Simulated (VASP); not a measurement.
HgS (zinc blende), at 1.04 of the tabulated volume:

```
CELL_PARAMETERS angstrom
      0.00000     2.96349     2.96349
      2.96349     0.00000     2.96349
      2.96349     2.96349     0.00000
ATOMIC_POSITIONS crystal
  Hg 0.00000 0.00000 0.00000
  S  0.25000 0.25000 0.25000
```

The lowest empty band near Γ, direction [100], from mBJ (TB09) with spin-orbit coupling in VASP (PAW); its two spin partners are averaged. The gap over the points computed is 0.53 eV, and the next band on that side lies 5.45 eV away at the edge.

Run with 400 eV cut-off, 9×9×9 Γ-centred mesh, Gaussian smearing of 0.050 eV, potentials Hg S.

```tsv
distance from the edge in k (1/Å)	distance in energy (meV)
0.012	6.6
0.018	14.5
0.025	27.5
0.035	51.9
0.050	99.1
0.070	176.1
```

**Question.** Fit E(1 + αE) = ħ²k²/2m* (ħ²/2m0 = 3.810 eV Å²) and predict the row at 0.095 1/Å.

**Answer.** Least squares on the energies gives the electron mass m* = 0.083 m0 and α = 1.56 per eV, and so 285.9 meV. The run gave 286.3 meV, +0.4 meV from the fit. So light an electron mass at Γ scales with the gap, and carries this level's error in it.

Left out are points under 3 meV from the edge, since the levels carry 0.1 meV, and points farther than half the way to the next band.

The compound is HgS in the zinc blende structure, metacinnabar; cinnabar is the stable form. The cell was not relaxed at this level.
